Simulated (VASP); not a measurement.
These are PBEsol GGA, VASP's PBE PAW potentials (set 64) (plane waves; VASP) values and carry that method's errors.

Input for VASP

### INCAR
```
ALGO  =  Normal
DIPOL  =  0.123 0.137 0.151
EDIFF  =  1E-7
ENCUT  =  520
GGA  =  PS
ISIF  =  2
ISMEAR  =  0
LASPH  =  .TRUE.
LCALCPOL  =  .TRUE.
LCHARG  =  .FALSE.
LMAXMIX  =  4
LREAL  =  .FALSE.
LWAVE  =  .FALSE.
NELM  =  100
PREC  =  Accurate
SIGMA  =  0.01
SYSTEM  =  GaN
```

File POSCAR:
```
GaN
1
    1.5912219442    -2.7560772157     0.0000000000
    1.5912219442     2.7560772157     0.0000000000
    0.0000000000     0.0000000000     5.1801024119
Ga N
2 2
Direct
  0.6666670000   0.3333330000   0.4569600202
  0.3333330000   0.6666670000  -0.0430399798
  0.6666670000   0.3333330000   0.9200399798
  0.3333330000   0.6666670000   0.4200399798
```

**KPOINTS**
```
Automatic mesh
0
Gamma
9 9 5
0 0 0
```

POTCAR, in this order: Ga_d N (PBE.64 set). Program: vasp_std.

The run wrote:

OUTCAR:
```
 ion  position               nearest neighbor table
   1  0.667  0.333  0.457-   4 1.85   4 1.85   4 1.85
   2  0.333  0.667  0.957-   3 1.85   3 1.85   3 1.85
   3  0.667  0.333  0.920-   2 1.85   2 1.85   2 1.85
   4  0.333  0.667  0.420-   1 1.85   1 1.85   1 1.85
  LATTYP: Found a hexagonal cell.
 ALAT       =     3.1824438557
 C/A-ratio  =     1.6277121127
 Subroutine PRICEL returns:
 Original cell was already a primitive cell.
 Subroutine GETGRP returns: Found 12 space group operations
The static configuration has the point symmetry C_3v.
 The point group associated with its full space group is C_6v.
The dynamic configuration has the point symmetry C_3v.
 Subroutine INISYM returns: Found 12 space group operations
 Subroutine IBZKPT returns following result:
 Found     36 irreducible k-points:

 Following reciprocal coordinates:
            Coordinates               Weight
  0.000000  0.000000  0.000000      1.000000
  0.111111  0.000000  0.000000      6.000000
  0.222222 -0.000000  0.000000      6.000000
  0.333333 -0.000000  0.000000      6.000000
  0.444444 -0.000000  0.000000      6.000000
  0.111111  0.111111  0.000000      6.000000
  0.222222  0.111111  0.000000     12.000000
  0.333333  0.111111  0.000000     12.000000
  0.444444  0.111111  0.000000      6.000000
  0.222222  0.222222  0.000000      6.000000
  0.333333  0.222222  0.000000     12.000000
  0.333333  0.333333  0.000000      2.000000
  0.000000  0.000000  0.200000      2.000000
  0.111111  0.000000  0.200000     12.000000
  0.222222 -0.000000  0.200000     12.000000
  0.333333 -0.000000  0.200000     12.000000
  0.444444 -0.000000  0.200000     12.000000
  0.111111  0.111111  0.200000     12.000000
  0.222222  0.111111  0.200000     24.000000
  0.333333  0.111111  0.200000     24.000000
...
```

File OSZICAR:
```
       N       E                     dE             d eps       ncg     rms          rms(c)
DAV:   1     0.282877827598E+03    0.28288E+03   -0.18611E+04  1646   0.307E+03
DAV:   2     0.725742684984E+01   -0.27562E+03   -0.26757E+03  1776   0.535E+02
DAV:   3    -0.279084608043E+02   -0.35166E+02   -0.34897E+02  1782   0.157E+02
DAV:   4    -0.294328709113E+02   -0.15244E+01   -0.15209E+01  2156   0.343E+01
DAV:   5    -0.294626114770E+02   -0.29741E-01   -0.29627E-01  1862   0.426E+00    0.108E+01
DAV:   6    -0.253097545336E+02    0.41529E+01   -0.15600E+01  3052   0.634E+01    0.315E+00
DAV:   7    -0.254002153102E+02   -0.90461E-01   -0.18997E+00  1758   0.112E+01    0.276E+00
DAV:   8    -0.253714709720E+02    0.28744E-01   -0.35227E-01  2622   0.960E+00    0.893E-01
DAV:   9    -0.253455559376E+02    0.25915E-01   -0.13294E-01  2982   0.638E+00    0.306E-01
DAV:  10    -0.253464461995E+02   -0.89026E-03   -0.67172E-03  1800   0.926E-01    0.131E-01
DAV:  11    -0.253463855040E+02    0.60695E-04   -0.99909E-04  2462   0.680E-01    0.287E-02
DAV:  12    -0.253463930762E+02   -0.75721E-05   -0.15485E-04  1780   0.978E-02    0.107E-02
DAV:  13    -0.253463925586E+02    0.51753E-06   -0.10551E-05  2422   0.749E-02    0.499E-03
DAV:  14    -0.253463925179E+02    0.40704E-07   -0.35715E-06  1862   0.146E-02    0.209E-03
DAV:  15    -0.253463924457E+02    0.72233E-07   -0.14159E-07  1456   0.371E-03
   1 F= -.25346392E+02 E0= -.25346392E+02  d E =-.128581E-20
```

File OUTCAR:
```
------------------------ aborting loop because EDIFF is reached ----------------------------------------
  FORCE on cell =-STRESS in cart. coord.  units (eV):
  Direction    XX          YY          ZZ          XY          YZ          ZX
  --------------------------------------------------------------------------------------
  Total        3.9236437      3.9236436     -0.8606562      0.0000000      0.0000000      0.0000000
  in kB      138.3597176    138.3597139    -30.3493800      0.0000000      0.0000000      0.0000000
  external PRESSURE =      82.1233505 kB  Pullay stress =       0.0000000 kB
  volume of cell :       45.43
      direct lattice vectors                 reciprocal lattice vectors
     1.591221944 -2.756077216  0.000000000     0.314223922 -0.181417268  0.000000000
     1.591221944  2.756077216  0.000000000     0.314223922  0.181417268  0.000000000
     0.000000000  0.000000000  5.180102412     0.000000000  0.000000000  0.193046376
 POSITION                                       TOTAL-FORCE (eV/Angst)
 -----------------------------------------------------------------------------------
      1.59122     -0.91869      2.36710         0.000000     -0.000000      0.932002
      1.59122      0.91869      4.95715        -0.000000     -0.000000      0.932002
      1.59122     -0.91869      4.76590        -0.000000     -0.000000     -0.932002
      1.59122      0.91869      2.17585        -0.000000      0.000000     -0.932002
 -----------------------------------------------------------------------------------
    total drift:                               -0.000003      0.000861     -0.000425
  FREE ENERGIE OF THE ION-ELECTRON SYSTEM (eV)
  ---------------------------------------------------
  free  energy   TOTEN  =       -25.3463924457 eV

  energy  without entropy=      -25.3463924457  energy(sigma->0) =      -25.34639245

            Ionic dipole moment: p[ion]=(   -14.89384    -1.38906     8.52313 ) |e| Angst

 Total electronic dipole moment: p[elc]=(    -0.00000     0.00001    -4.41574 ) |e| Angst
```
(Selected blocks of OUTCAR.)

The compound is GaN in the wurtzite structure. It was relaxed first.
